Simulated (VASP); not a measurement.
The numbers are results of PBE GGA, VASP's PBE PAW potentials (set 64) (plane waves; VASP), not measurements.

The input files of a VASP run:

**POSCAR**
```
Mg2Si
1
    0.0000000000     3.2430430000     3.2430430000
    3.2430430000     0.0000000000     3.2430430000
    3.2430430000     3.2430430000     0.0000000000
Mg Si
2 1
Direct
  0.2500000000   0.2500000000   0.2500000000
  0.7500000000   0.7500000000   0.7500000000
  0.0000000000   0.0000000000   0.0000000000
```

### INCAR
```
# general
SYSTEM = Mg2Si
PREC   = Accurate
ENCUT  = 300
LREAL  = F   # projection in real space or not
LASPH  = T   # aspherical one-centre terms

# electronic loop
EDIFF  = 1E-6   # SCF stop (eV)
NELM   = 100
ALGO   = Normal   # blocked Davidson

# smearing
ISMEAR = -1   # Fermi-Dirac
SIGMA  = 0.01

# functional
GGA    = PE   # PBE

# ions
ISIF   = 2   # forces and stress, cell fixed

# output
LWAVE  = F
LCHARG = F
```

### KPOINTS
```
Automatic mesh
0
Gamma
17 17 17
0 0 0
```

POTCAR, in this order: Mg Si (PBE.64 set). Program: vasp_std.

Problem. What does the run give for the energy per atom (σ→0), pressure?

Solution. 
| Property | Result |
|---|---|
| energy per atom (σ→0) | -2.960 eV/atom |
| pressure | -2.87 GPa |

File OSZICAR:
```
...
DAV:   7    -0.888014610028E+01    0.62693E-01   -0.37567E-01  3544   0.270E+00    0.897E-01
DAV:   8    -0.887969316357E+01    0.45294E-03   -0.11388E-02  3008   0.763E-01    0.236E-01
DAV:   9    -0.887967934818E+01    0.13815E-04   -0.16268E-04  4264   0.890E-02    0.161E-01
DAV:  10    -0.887977023487E+01   -0.90887E-04   -0.23555E-04  3240   0.850E-02    0.604E-02
DAV:  11    -0.887976429697E+01    0.59379E-05   -0.93024E-06  3112   0.163E-02    0.355E-02
DAV:  12    -0.887976209716E+01    0.21998E-05   -0.17175E-05  2864   0.190E-02    0.557E-03
DAV:  13    -0.887976219736E+01   -0.10020E-06   -0.40142E-07  1808   0.440E-03
   1 F= -.88797622E+01 E0= -.88797622E+01  d E =-.256079E-09
```

The structure is a computed database's Mg2Si entry (antifluorite) with its cell stretched on purpose, which is the main reason for the negative pressure; how the phase stands against other phases isn't given here. The cell was not relaxed at this level. The run is one of a series of settings (KPOINTS 17×17×17 Γ-centred mesh against the base run), some of them coarse on purpose.
